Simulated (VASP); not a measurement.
Input:

```yaml
crystal:
  lattice:
    - [0.00000, 4.11266, 4.11266]
    - [4.11266, 0.00000, 4.11266]
    - [4.11266, 4.11266, 0.00000]
  atoms:
    - { symbol: Zr, position: [0.50000, 0.50000, 0.50000] }
    - { symbol: Cr, position: [0.00000, 0.00000, 0.00000] }
    - { symbol: F, position: [0.74565, 0.25435, 0.74565] }
    - { symbol: F, position: [0.25435, 0.74565, 0.25435] }
    - { symbol: F, position: [0.74565, 0.25435, 0.25435] }
    - { symbol: F, position: [0.25435, 0.74565, 0.74565] }
    - { symbol: F, position: [0.74565, 0.74565, 0.25435] }
    - { symbol: F, position: [0.25435, 0.25435, 0.74565] }
```

Computed with PBEsol GGA, VASP's PBE PAW potentials (set 64) (plane waves; VASP). Numerical set-up: 400 eV cut-off, 5×5×5 Γ-centred mesh, Fermi-Dirac smearing of 0.10 eV, potentials Zr_sv Cr_pv F.

At this cut-off the stress carries a Pulay error, which pulls relaxed volumes low. The run has a spin-polarised start. Other spin orders were not tried in this run.

Problem. Give the force on each atom (eV/Å).

Solution. 
```
atom      Fx      Fy      Fz
----  ------  ------  ------
Zr1    0.000   0.000   0.000
Cr2    0.000   0.000   0.000
F3     0.000   0.062   0.000
F4     0.000  -0.062   0.000
F5    -0.062   0.000   0.000
F6     0.062   0.000   0.000
F7     0.000   0.000   0.062
F8     0.000   0.000  -0.062
```

Problem. Give the stress tensor in GPa (positive for a compressed cell).

Solution. 
```
-9.95   0.00   0.00
 0.00  -9.95   0.00
 0.00   0.00  -9.95
```
The pressure is its mean diagonal, -9.95 GPa.

The structure comes from a computed database's ZrCrF6 entry, with its cell scaled; how it stands against other phases isn't given here. The run ended with high-spin Cr (4 μB per cell) and no gap. Cubic symmetry keeps the six Cr-F bonds equal, so the Jahn-Teller distortion expected of such a d⁴ ion is shut out, and the small forces don't show that the structure is stable against it. The cell was not relaxed at this level.
